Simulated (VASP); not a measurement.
Level of theory: PBEsol GGA, VASP's PBE PAW potentials (set 64) (plane waves; VASP). Each cell was relaxed at this level.

**Question.** Which of these has an unstable (imaginary) mode at Γ?
A) Sn3Sb, Pm-3m (221)
B) Tl3In, Pm-3m (221)
C) YN, Fm-3m (225)
D) TcN, F-43m (216)

**Answer.** A, Sn3Sb, Pm-3m (221). Its optical Γ-point modes are 71i (×3), 31i (×3), 61 (×3) cm⁻¹.
